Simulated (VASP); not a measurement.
Consider the following.

```yaml
crystal:
  lattice:
    - [2.12846, 3.65729, -0.00119]
    - [2.12846, -3.65729, 0.00119]
    - [0.00000, -0.00077, -5.18734]
  atoms:
    - { symbol: Te, position: [0.31524, 0.68476, 0.71043] }
    - { symbol: Te, position: [0.68476, 0.31524, 0.28957] }
    - { symbol: Au, position: [0.00000, 0.00000, 0.00000] }
```

Computed with PBE GGA, VASP's PBE PAW potentials (set 64) (plane waves; VASP). Settings: 400 eV cut-off, 9×9×7 Γ-centred mesh, tetrahedra with Blöchl corrections, potentials Te Au.

Question: Predict the energy per atom (σ→0).

Answer: 
| Quantity | Result |
|---|---|
| energy per atom (σ→0) | -3245 meV/atom |

Only differences to runs with the same potentials and settings are physical.

The compound is Te2Au in the sg12 structure. It was relaxed first. The electron count is odd and the run is not spin-polarised, which forces a metal.
